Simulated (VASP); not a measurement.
Computed with PBE GGA, VASP's PBE PAW potentials (set 64) (plane waves; VASP 6.6.1).

Input for VASP

**INCAR**
```
SYSTEM  =  Cd31LiTe32
PREC  =  Normal; ENCUT  =  400; LREAL  =  Auto
LASPH  =  .TRUE.; ISYM  =  0; NELECT  =  564.0
EDIFF  =  1E-5; NELM  =  100; NELMIN  =  4
ALGO  =  Fast; LMAXMIX  =  4
ISMEAR  =  0; SIGMA  =  0.05
GGA  =  PE
IBRION  =  2; NSW  =  60; ISIF  =  2
EDIFFG  =  -0.03
LWAVE  =  .FALSE.; LCHARG  =  .FALSE.
```

KPOINTS:
```
Automatic mesh
0
Gamma
1 1 1
0 0 0
```

### POSCAR
```
Cd31LiTe32
1.0
 13.2498873621   0.0000000000   0.0000000000
  0.0000000000  13.2498873621   0.0000000000
  0.0000000000   0.0000000000  13.2498873621
Cd Te Li
31 32 1
Cartesian
  6.6249436811   0.0000000000   0.0000000000
  9.9374155216   3.3124718405   0.0000000000
  9.9374155216   0.0000000000   3.3124718405
  0.0000000000   0.0000000000   0.0000000000
  3.3124718405   3.3124718405   0.0000000000
  6.6249436811   6.6249436811   0.0000000000
  9.9374155216   9.9374155216   0.0000000000
  3.3124718405   0.0000000000   3.3124718405
  6.6249436811   3.3124718405   3.3124718405
  9.9374155216   6.6249436811   3.3124718405
  6.6249436811   0.0000000000   6.6249436811
  9.9374155216   3.3124718405   6.6249436811
  9.9374155216   0.0000000000   9.9374155216
  0.0000000000   6.6249436811   0.0000000000
  3.3124718405   9.9374155216   0.0000000000
  0.0000000000   3.3124718405   3.3124718405
  3.3124718405   6.6249436811   3.3124718405
  6.6249436811   9.9374155216   3.3124718405
  0.0000000000   0.0000000000   6.6249436811
  3.3124718405   3.3124718405   6.6249436811
  9.9374155216   9.9374155216   6.6249436811
  3.3124718405   0.0000000000   9.9374155216
  6.6249436811   3.3124718405   9.9374155216
  9.9374155216   6.6249436811   9.9374155216
  0.0000000000   9.9374155216   3.3124718405
  0.0000000000   6.6249436811   6.6249436811
  3.3124718405   9.9374155216   6.6249436811
  0.0000000000   3.3124718405   9.9374155216
  3.3124718405   6.6249436811   9.9374155216
  6.6249436811   9.9374155216   9.9374155216
  0.0000000000   9.9374155216   9.9374155216
  8.2811796013   1.6562359203   1.6562359203
 11.5936514418   4.9687077608   1.6562359203
 11.5936514418   1.6562359203   4.9687077608
  1.6562359203   1.6562359203   1.6562359203
  4.9687077608   4.9687077608   1.6562359203
  8.2811796013   8.2811796013   1.6562359203
 11.5936514418  11.5936514418   1.6562359203
  4.9687077608   1.6562359203   4.9687077608
  8.2859495608   5.0164868546   5.0093319154
 11.5936514418   8.2811796013   4.9687077608
  8.2811796013   1.6562359203   8.2811796013
 11.5936514418   4.9687077608   8.2811796013
 11.5936514418   1.6562359203  11.5936514418
  1.6562359203   8.2811796013   1.6562359203
  4.9687077608  11.5936514418   1.6562359203
  1.6562359203   4.9687077608   4.9687077608
  4.9795196689   8.3006966854   4.9728284758
  8.2811796013  11.5936514418   4.9687077608
  1.6562359203   1.6562359203   8.2811796013
  4.9811229052   5.0165928537   8.2981129574
  8.2568528081   8.2393099572   8.2989477003
 11.5936514418  11.5936514418   8.2811796013
  4.9687077608   1.6562359203  11.5936514418
  8.2811796013   4.9687077608  11.5936514418
 11.5936514418   8.2811796013  11.5936514418
  1.6562359203  11.5936514418   4.9687077608
  1.6562359203   8.2811796013   8.2811796013
  4.9687077608  11.5936514418   8.2811796013
  1.6562359203   4.9687077608  11.5936514418
  4.9687077608   8.2811796013  11.5936514418
  8.2811796013  11.5936514418  11.5936514418
  1.6562359203  11.5936514418  11.5936514418
  6.6195112272   6.5967744205   6.6643753458
```

POTCAR, in this order: Cd Te Li (PBE.64 set). Program: vasp_gam.

Output of the run:

### OSZICAR
```
...
RMM:   2    -0.154943274257E+03   -0.80969E-02   -0.99274E-02   676   0.533E-01    0.164E-01
RMM:   3    -0.154944533271E+03   -0.12590E-02   -0.14096E-02   676   0.200E-01    0.132E-01
RMM:   4    -0.154944552351E+03   -0.19080E-04   -0.21297E-03   681   0.759E-02    0.959E-02
RMM:   5    -0.154944553012E+03   -0.66063E-06   -0.53265E-04   669   0.376E-02    0.248E-02
RMM:   6    -0.154944559059E+03   -0.60472E-05   -0.75085E-05   584   0.134E-02
   3 F= -.15494456E+03 E0= -.15490603E+03  d E =-.626873E-01
       N       E                     dE             d eps       ncg     rms          rms(c)
DAV:   1    -0.154915523195E+03    0.29030E-01   -0.68537E+01   696   0.121E+01    0.147E+00
RMM:   2    -0.154948593622E+03   -0.33070E-01   -0.40530E-01   676   0.109E+00    0.348E-01
RMM:   3    -0.154953616272E+03   -0.50226E-02   -0.56763E-02   676   0.403E-01    0.268E-01
RMM:   4    -0.154953739239E+03   -0.12297E-03   -0.85752E-03   680   0.154E-01    0.215E-01
RMM:   5    -0.154953672774E+03    0.66465E-04   -0.23037E-03   677   0.776E-02    0.519E-02
RMM:   6    -0.154953702121E+03   -0.29347E-04   -0.31412E-04   660   0.271E-02    0.304E-02
RMM:   7    -0.154953705930E+03   -0.38087E-05   -0.92957E-05   595   0.143E-02
   4 F= -.15495371E+03 E0= -.15491516E+03  d E =-.718341E-01
       N       E                     dE             d eps       ncg     rms          rms(c)
DAV:   1    -0.154951194949E+03    0.25072E-02   -0.10616E+01   696   0.478E+00    0.572E-01
RMM:   2    -0.154956164599E+03   -0.49696E-02   -0.61679E-02   676   0.420E-01    0.138E-01
RMM:   3    -0.154956932391E+03   -0.76779E-03   -0.87788E-03   676   0.158E-01    0.992E-02
RMM:   4    -0.154956940623E+03   -0.82317E-05   -0.13301E-03   680   0.597E-02    0.700E-02
RMM:   5    -0.154956940294E+03    0.32898E-06   -0.31326E-04   647   0.289E-02    0.190E-02
RMM:   6    -0.154956943950E+03   -0.36562E-05   -0.45498E-05   519   0.104E-02
   5 F= -.15495694E+03 E0= -.15491840E+03  d E =-.750721E-01
       N       E                     dE             d eps       ncg     rms          rms(c)
DAV:   1    -0.154956836251E+03    0.10404E-03   -0.44953E-01   712   0.981E-01    0.122E-01
RMM:   2    -0.154957045584E+03   -0.20933E-03   -0.26096E-03   676   0.860E-02    0.294E-02
RMM:   3    -0.154957078486E+03   -0.32902E-04   -0.37555E-04   661   0.326E-02    0.187E-02
RMM:   4    -0.154957078678E+03   -0.19177E-06   -0.54575E-05   539   0.124E-02
   6 F= -.15495708E+03 E0= -.15491853E+03  d E =-.752069E-01
       N       E                     dE             d eps       ncg     rms          rms(c)
DAV:   1    -0.154964574772E+03   -0.74963E-02   -0.42987E+00   696   0.316E+00    0.386E-01
RMM:   2    -0.154967552278E+03   -0.29775E-02   -0.35180E-02   676   0.302E-01    0.977E-02
RMM:   3    -0.154967963976E+03   -0.41170E-03   -0.47450E-03   677   0.115E-01    0.964E-02
RMM:   4    -0.154967974460E+03   -0.10484E-04   -0.74625E-04   681   0.444E-02    0.696E-02
RMM:   5    -0.154967973015E+03    0.14451E-05   -0.19722E-04   629   0.221E-02    0.163E-02
RMM:   6    -0.154967976006E+03   -0.29908E-05   -0.34822E-05   457   0.841E-03
   7 F= -.15496798E+03 E0= -.15492942E+03  d E =-.108973E-01
       N       E                     dE             d eps       ncg     rms          rms(c)
DAV:   1    -0.154971457716E+03   -0.34847E-02   -0.58598E+00   704   0.369E+00    0.448E-01
RMM:   2    -0.154975545741E+03   -0.40880E-02   -0.48119E-02   676   0.353E-01    0.115E-01
RMM:   3    -0.154976104976E+03   -0.55924E-03   -0.64620E-03   677   0.135E-01    0.115E-01
RMM:   4    -0.154976116777E+03   -0.11801E-04   -0.10084E-03   680   0.518E-02    0.827E-02
RMM:   5    -0.154976116386E+03    0.39110E-06   -0.28928E-04   652   0.264E-02    0.189E-02
RMM:   6    -0.154976120207E+03   -0.38214E-05   -0.49130E-05   500   0.992E-03
   8 F= -.15497612E+03 E0= -.15493756E+03  d E =-.190415E-01
       N       E                     dE             d eps       ncg     rms          rms(c)
DAV:   1    -0.154960702855E+03    0.15414E-01   -0.23442E+01   688   0.739E+00    0.902E-01
RMM:   2    -0.154977075012E+03   -0.16372E-01   -0.19305E-01   676   0.712E-01    0.231E-01
RMM:   3    -0.154979309637E+03   -0.22346E-02   -0.25821E-02   677   0.270E-01    0.230E-01
RMM:   4    -0.154979366110E+03   -0.56474E-04   -0.40178E-03   680   0.104E-01    0.168E-01
RMM:   5    -0.154979363467E+03    0.26435E-05   -0.11534E-03   677   0.528E-02    0.386E-02
RMM:   6    -0.154979381163E+03   -0.17696E-04   -0.19952E-04   634   0.199E-02    0.216E-02
RMM:   7    -0.154979381279E+03   -0.11583E-06   -0.44839E-05   513   0.101E-02
   9 F= -.15497938E+03 E0= -.15494083E+03  d E =-.223026E-01
       N       E                     dE             d eps       ncg     rms          rms(c)
DAV:   1    -0.154977602595E+03    0.17786E-02   -0.34135E+00   696   0.283E+00    0.350E-01
RMM:   2    -0.154979956889E+03   -0.23543E-02   -0.27828E-02   676   0.269E-01    0.857E-02
RMM:   3    -0.154980277987E+03   -0.32110E-03   -0.37253E-03   677   0.103E-01    0.841E-02
RMM:   4    -0.154980286618E+03   -0.86308E-05   -0.58655E-04   678   0.394E-02    0.603E-02
RMM:   5    -0.154980287919E+03   -0.13016E-05   -0.15334E-04   625   0.195E-02    0.144E-02
RMM:   6    -0.154980291217E+03   -0.32982E-05   -0.27544E-05   448   0.740E-03
  10 F= -.15498029E+03 E0= -.15494174E+03  d E =-.232125E-01
       N       E                     dE             d eps       ncg     rms          rms(c)
DAV:   1    -0.154981655625E+03   -0.13677E-02   -0.38071E+00   696   0.313E+00    0.381E-01
RMM:   2    -0.154984033104E+03   -0.23775E-02   -0.28391E-02   676   0.290E-01    0.879E-02
RMM:   3    -0.154984394731E+03   -0.36163E-03   -0.39901E-03   678   0.110E-01    0.783E-02
RMM:   4    -0.154984406241E+03   -0.11510E-04   -0.56265E-04   682   0.415E-02    0.567E-02
RMM:   5    -0.154984405222E+03    0.10185E-05   -0.14951E-04   671   0.207E-02    0.116E-02
RMM:   6    -0.154984406298E+03   -0.10761E-05   -0.23787E-05   435   0.770E-03
  11 F= -.15498441E+03 E0= -.15494584E+03  d E =-.411508E-02
       N       E                     dE             d eps       ncg     rms          rms(c)
DAV:   1    -0.154984577476E+03   -0.17225E-03   -0.70468E-01   720   0.135E+00    0.159E-01
RMM:   2    -0.154985023327E+03   -0.44585E-03   -0.52729E-03   676   0.125E-01    0.380E-02
RMM:   3    -0.154985088605E+03   -0.65279E-04   -0.72108E-04   676   0.473E-02    0.355E-02
RMM:   4    -0.154985091462E+03   -0.28570E-05   -0.11797E-04   666   0.181E-02    0.260E-02
RMM:   5    -0.154985091151E+03    0.31150E-06   -0.25692E-05   437   0.860E-03
  12 F= -.15498509E+03 E0= -.15494653E+03  d E =-.479993E-02
       N       E                     dE             d eps       ncg     rms          rms(c)
DAV:   1    -0.154985064454E+03    0.27008E-04   -0.15707E-01   704   0.636E-01    0.761E-02
RMM:   2    -0.154985163097E+03   -0.98643E-04   -0.11936E-03   676   0.593E-02    0.186E-02
RMM:   3    -0.154985178338E+03   -0.15242E-04   -0.16753E-04   657   0.228E-02    0.169E-02
RMM:   4    -0.154985179168E+03   -0.82918E-06   -0.27835E-05   412   0.879E-03
  13 F= -.15498518E+03 E0= -.15494661E+03  d E =-.488795E-02
       N       E                     dE             d eps       ncg     rms          rms(c)
DAV:   1    -0.154985327190E+03   -0.14885E-03   -0.17627E+00   696   0.213E+00    0.241E-01
RMM:   2    -0.154986403554E+03   -0.10764E-02   -0.12717E-02   676   0.197E-01    0.565E-02
RMM:   3    -0.154986556693E+03   -0.15314E-03   -0.17252E-03   676   0.749E-02    0.531E-02
RMM:   4    -0.154986560573E+03   -0.38801E-05   -0.26859E-04   680   0.286E-02    0.387E-02
RMM:   5    -0.154986559478E+03    0.10954E-05   -0.71462E-05   588   0.143E-02
  14 F= -.15498656E+03 E0= -.15494799E+03  d E =-.138031E-02
```

OUTCAR:
```
------------------------ aborting loop because EDIFF is reached ----------------------------------------
  FORCE on cell =-STRESS in cart. coord.  units (eV):
  Direction    XX          YY          ZZ          XY          YZ          ZX
  --------------------------------------------------------------------------------------
  Total      -12.7925601    -12.8120670    -12.7834549     -0.0507287     -0.0536160     -0.0046520
  in kB       -8.8111276     -8.8245633     -8.8048562     -0.0349404     -0.0369290     -0.0032042
  external PRESSURE =      -8.8135157 kB  Pullay stress =       0.0000000 kB
  volume of cell :     2326.14
      direct lattice vectors                 reciprocal lattice vectors
    13.249887362  0.000000000  0.000000000     0.075472340  0.000000000  0.000000000
     0.000000000 13.249887362  0.000000000     0.000000000  0.075472340  0.000000000
     0.000000000  0.000000000 13.249887362     0.000000000  0.000000000  0.075472340
 POSITION                                       TOTAL-FORCE (eV/Angst)
 -----------------------------------------------------------------------------------
      6.62604      0.00271      0.00087        -0.003960     -0.003217      0.000431
      9.93224      3.31647      0.00280         0.000167      0.001421     -0.005434
      9.93112     13.24929      3.31907         0.010450     -0.008682     -0.004273
     13.24936      0.00007      0.00028        -0.000770     -0.000100      0.000825
      3.31950      3.31814      0.00382        -0.009725     -0.001190      0.001795
      6.62421      6.62368      0.00230         0.001292      0.001150     -0.001217
      9.93158      9.93217      0.00014        -0.000369      0.000363      0.008263
      3.31852      0.00544      3.31840        -0.000966      0.000143      0.003860
      6.67147      3.34519      3.34565         0.007447      0.005069      0.005755
      9.90903      6.58499      3.34310        -0.007946     -0.001702      0.002571
      6.62410      0.00091      6.62371        -0.000266      0.001362     -0.001205
      9.90945      3.34313      6.58333        -0.003249      0.003025     -0.000312
      9.93157      0.00108      9.93064         0.005843      0.010766      0.010067
     13.24920      6.62477      0.00236         0.002370     -0.001108      0.000602
      3.31580      9.93454      0.00327         0.003767     -0.000725     -0.004518
      0.00284      3.31907      3.31885         0.007192     -0.005962     -0.003438
      3.34546      6.67236      3.34526        -0.001719      0.000667     -0.000654
      6.58113      9.90912      3.34407         0.003708     -0.002847      0.000435
     13.24846      0.00036      6.62548        -0.001868      0.001578     -0.001041
      3.34259      3.34395      6.67127         0.004015      0.007405      0.005443
      9.90521      9.90541      6.67324        -0.005515     -0.003348      0.000900
      3.31804      0.00035      9.93123         0.000711     -0.008529      0.002914
      6.58266      3.34123      9.91037        -0.000033      0.005347      0.000448
      9.90818      6.66699      9.91078        -0.001509     -0.004030      0.000387
     13.24926      9.93244      3.31926        -0.005549      0.005739      0.000476
      0.00002      6.62479      6.62243         0.000846     -0.000451      0.006364
      3.34327      9.90867      6.58029         0.000320     -0.002262      0.004635
      0.00138      3.31673      9.93194        -0.006344      0.000038      0.003198
      3.33722      6.58600      9.91422         0.002294      0.000695     -0.001303
      6.66750      9.90790      9.91097        -0.004744     -0.000715      0.001032
     13.24861      9.93362      9.93113         0.008690     -0.000240      0.000776
      8.27969      1.65618      1.65915         0.002498      0.006464      0.001100
     11.59331      4.96987      1.65876         0.000330     -0.000370      0.000914
     11.59351      1.65706      4.96947        -0.000171      0.002118      0.000036
      1.65681      1.65726      1.65715        -0.001620      0.001143      0.000084
      4.96906      4.96909      1.66955         0.007638      0.006091      0.004229
      8.28051      8.28171      1.66636        -0.003253     -0.003651      0.001556
     11.59301     11.59363      1.65717        -0.002325     -0.004904      0.003611
      4.96998      1.67007      4.97071         0.003163      0.003135      0.006001
      8.23758      5.02027      5.02035        -0.013824     -0.018927     -0.018482
     11.58330      8.28311      4.97002        -0.003450     -0.004573      0.008419
      8.28070      1.66628      8.28082        -0.005618      0.004018     -0.004553
     11.58624      4.96856      8.28205        -0.003855      0.009433     -0.003091
     11.59305      1.65620     11.59331        -0.002757      0.007878     -0.000495
      1.65648      8.27996      1.65872        -0.001269      0.001944      0.000924
      4.97066     11.59513      1.65852        -0.003657      0.002534     -0.000201
      1.66817      4.96967      4.96862         0.005610      0.004820      0.008324
      5.01844      8.23557      5.01842        -0.007299     -0.003542     -0.004495
      8.28193     11.58344      4.97029        -0.008415     -0.001019      0.008073
      1.65673      1.65551      8.28008        -0.000650      0.005893      0.001390
      5.00939      5.01586      8.24756         0.006228     -0.009950     -0.020243
      8.23325      8.23222      8.24282         0.006479      0.009974     -0.016417
     11.59227     11.59443      8.28016        -0.002365     -0.004460      0.000326
      4.96889      1.65598     11.59465         0.001063      0.004692     -0.001111
      8.28208      4.96753     11.58696        -0.007911      0.007363     -0.001798
     11.59459      8.28012     11.59439        -0.004909      0.004853     -0.001245
      1.65715     11.59469      4.96982         0.003414      0.002171     -0.000238
      1.66410      8.28209      8.28074         0.006724     -0.004709     -0.005238
      4.96905     11.58508      8.28143         0.008046     -0.006933     -0.003446
      1.65546      4.96871     11.59653         0.000913     -0.000510      0.000521
      4.96753      8.28292     11.58808         0.009022     -0.007307     -0.001537
      8.28042     11.59566     11.59415         0.000251     -0.006642      0.000020
      1.65617     11.59411     11.59279         0.005046     -0.005827      0.001580
      6.62004      6.62232      6.63560         0.002341     -0.000860     -0.002298
 -----------------------------------------------------------------------------------
    total drift:                               -0.020685     -0.015451     -0.052722
  FREE ENERGIE OF THE ION-ELECTRON SYSTEM (eV)
  ---------------------------------------------------
  free  energy   TOTEN  =      -154.9865594775 eV

  energy  without entropy=     -154.9094291313  energy(sigma->0) =     -154.94799430

 reached required accuracy - stopping structural energy minimisation
```
(Selected blocks of OUTCAR.)

CONTCAR:
```
Cd31LiTe32
   1.00000000000000
    13.2498873621000008    0.0000000000000000    0.0000000000000000
     0.0000000000000000   13.2498873621000008    0.0000000000000000
     0.0000000000000000    0.0000000000000000   13.2498873621000008
  Cd              Te              Li
    31    32     1
Direct
     0.5000830870435048    0.0002046996146069    0.0000659610577715
     0.7496091339203708    0.2503018806623172    0.0002111483633274
     0.7495247305863841    0.9999550886105431    0.2504982480135544
     0.9999599165832560    0.0000055410543618    0.0000208028635886
     0.2505305192564400    0.2504278386356217    0.0002883199481825
     0.4999446448783589    0.4999044556712493    0.0001735923615725
     0.7495593417408035    0.7496037956764618    0.0000105221711284
     0.2504562728871235    0.0004106008290717    0.2504477826197712
     0.5035117301668954    0.2524693848733692    0.2525036586214205
     0.7478580478036037    0.4969844693525493    0.2523115097192815
     0.4999361746602247    0.0000690351485502    0.4999072109428525
     0.7478892845101043    0.2523134671171141    0.4968594032512918
     0.7495586333147385    0.0000817564129110    0.7494885333258854
     0.9999482597746622    0.4999870147531779    0.0001782395559314
     0.2502509982381994    0.7497832915357139    0.0002468837712092
     0.0002142302212595    0.2504981221724327    0.2504813615075475
     0.2524898690904283    0.5035782996986125    0.2524747708988637
     0.4966929639281266    0.7478644131635289    0.2523847571337023
     0.9998923461782524    0.0000267987943180    0.5000401593374149
     0.2522729398071108    0.2523759187464945    0.5034962033705719
     0.7475697075352996    0.7475846321044284    0.5036448609815949
     0.2504202206310388    0.0000267417000450    0.7495333616182824
     0.4968084214432768    0.2521705493561161    0.7479589857504344
     0.7477931829616157    0.5031732531215024    0.7479900933156887
     0.9999528250964516    0.7496241890270164    0.2505125261032665
     0.0000016632406264    0.4999885028076949    0.4998104634079557
     0.2523243886645967    0.7478301413011911    0.4966295833410270
     0.0001038306432533    0.2503213584821539    0.7495869775529266
     0.2518675454752288    0.4970607769553124    0.7482491642390628
     0.5032114841101373    0.7477725263131103    0.7480041235344348
     0.9999032421556052    0.7497134134490148    0.7495255549592752
     0.6248874810395509    0.1249954843332153    0.1252202235730231
     0.8749743030748823    0.3750875800870853    0.1251901432655545
     0.8749894489510659    0.1250623552897244    0.3750576617973029
     0.1250430704442920    0.1250776502262952    0.1250690912084505
     0.3750263838759822    0.3750289802445991    0.1260045453228530
     0.6249497135603231    0.6250397340863890    0.1257639063739700
     0.8749513430159709    0.8749985020731281    0.1250704109666061
     0.3750958704794314    0.1260437582156495    0.3751513557955510
     0.6217092545703334    0.3788914999340670    0.3788973314435229
     0.8742184809021725    0.6251458972452717    0.3750992294132470
     0.6249634566312738    0.1257581637857852    0.6249732042278338
     0.8744404112175883    0.3749887846427268    0.6250658569074664
     0.8749547921192554    0.1249974009651296    0.8749741395474236
     0.1250182963262374    0.6249083228847457    0.1251875329184189
     0.3751475919157444    0.8751114298259831    0.1251724326900182
     0.1259007972526064    0.3750723040745000    0.3749936851087376
     0.3787535035239469    0.6215580049970898    0.3787518974178249
     0.6250568206460628    0.8742292165685734    0.3751191814426527
     0.1250370752183336    0.1249451329784023    0.6249168767306783
     0.3780706177883054    0.3785590263088018    0.6224629436709576
     0.6213825089708583    0.6213048348561830    0.6221046459741743
     0.8748957437774131    0.8750590832586099    0.6249231429727806
     0.3750135132636172    0.1249804829196776    0.8750754676429687
     0.6250677327677912    0.3749112487735339    0.8744950473878280
     0.8750706482936418    0.6249198585244070    0.8750557033118704
     0.1250688989481203    0.8750782657044053    0.3750835711609729
     0.1255933018933739    0.6250686275824694    0.6249666173961097
     0.3750254904713944    0.8743532128689541    0.6250185621799899
     0.1249413972181247    0.3749999622912060    0.8752170764510732
     0.3749112484020274    0.6251313804273350    0.8745794373710222
     0.6249427038797717    0.8751518536174079    0.8750374183029849
     0.1249953415100839    0.8750349467878613    0.8749349341834544
     0.4996301215034482    0.4998020564801915    0.5008039622038529
```

At this cut-off the stress carries a Pulay error, which pulls relaxed volumes low. The cell is charged, with a uniform compensating background. The supercell is sampled at Γ alone, which is coarse: total energies, pressure and levels can be off, energies of defects by several tenths of an eV.

The cell is a supercell with a defect, built from CdTe (zinc blende): Li_Cd, charge +1. The run is not spin-polarised, so no state with unpaired spins was tried.
